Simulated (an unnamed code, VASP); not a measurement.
This is a calculation of IrS for the unnamed code.

Contents of input.yaml:

```yaml
crystal:
  lattice:
    - [0.0, 2.67210594, 2.67210594]
    - [2.67210594, 0.0, 2.67210594]
    - [2.67210594, 2.67210594, 0.0]
  atoms:
    - { symbol: Ir, position: [0.0, 0.0, 0.0] }
    - { symbol: S, position: [0.5, 0.5, 0.5] }
hamiltonian:
  xc: { exchange: pbe, correlation: pbe, exx: { coeff: 0.25, omega: 0.3 } }
  pseudopotentials: { kind: paw }
kpoints:
  mp_grid: { grid: [5, 5, 5] }
scf:
  occupations: { method: fermi_dirac, width: 0.05 }
output:
  forces: true
  stress: true
  eigenvalues: true
```

Potentials or basis: unnamed-code PAW.

Run with:

```bash
$ dft run input.yaml --threads 2 --pin off --max-ram 5632MiB --backend cpu --events-out ev --progress --plain --runs-dir out
```

Problem. Set up the same calculation for VASP 6.6.1. Potentials there: VASP PAW PBE potentials, release 64 (Ir, S).

Solution. As run (the cutoff follows the program's own potentials):

The input POSCAR:

```
IrS
1.0
    0.0000000000      2.6721059400      2.6721059400
    2.6721059400      0.0000000000      2.6721059400
    2.6721059400      2.6721059400      0.0000000000
Ir S
1 1
Direct
    0.0000000000      0.0000000000      0.0000000000
    0.5000000000      0.5000000000      0.5000000000
```

Contents of INCAR.step1:

```
PREC = Accurate
ENCUT = 520
EDIFF = 1E-5
ISMEAR = -1
SIGMA = 0.05
LREAL = F
LASPH = T
NELM = 100
ALGO = Normal
ISIF = 2
LWAVE = T
LCHARG = F
GGA = PE
```

File INCAR.step2:

```
PREC = Accurate
ENCUT = 520
EDIFF = 1E-6
ISMEAR = -1
SIGMA = 0.05
LREAL = F
LASPH = T
NELM = 100
ALGO = Normal
ISIF = 2
LWAVE = F
LCHARG = F
GGA = PE
LHFCALC = T
HFSCREEN = 0.3
AEXX = 0.25
PRECFOCK = Fast
ISTART = 1
```

Contents of KPOINTS:

```
regular mesh
0
Gamma
  5 5 5
```

Potentials or basis: VASP PAW PBE potentials, release 64 (Ir, S).

Run with:

```console
$ cat potpaw_PBE.64/Ir/POTCAR potpaw_PBE.64/S/POTCAR > POTCAR
$ cp INCAR.step1 INCAR
$ mpirun -np 1 vasp_std > vasp.out
$ cp INCAR.step2 INCAR
$ mpirun -np 1 vasp_std > vasp.out
```

Both were run:

|  | VASP | unnamed code | unnamed code less VASP |
| --- | --- | --- | --- |
| gap on the k mesh at the Fermi level (eV) | none | none | - |
| pressure (GPa) | -26.2 | -26.5 | -0.32 |

A gap of «none» marks a metal or a gap that the smearing closes. The two sets of potentials don't hold the same shells in valence.

Caveats: the k mesh is coarse (spacing up to 0.41 Å⁻¹), so the values aren't converged, least of all with exact exchange; the PAW data sets were made with another functional, which shifts forces and pressure a little (VASP); the PAW data sets come from PBE, with cores solved anew for the run's functional, which leaves a small shift of forces and pressure (unnamed code); the thresholds are loose for stress (unnamed code). Spin-orbit coupling is left out, which matters for the levels of Ir.

How long it took:

- unnamed code: 8.2 s of wall time on 1 NVIDIA H100 GPU, with 2 threads of an AMD EPYC 7R13 (Zen 3).

Each time is that of a single run on a host shared with other jobs, which can slow it. A run may also have computed things that aren't shown. The unnamed code was a development build. These times show the scale of the cost.
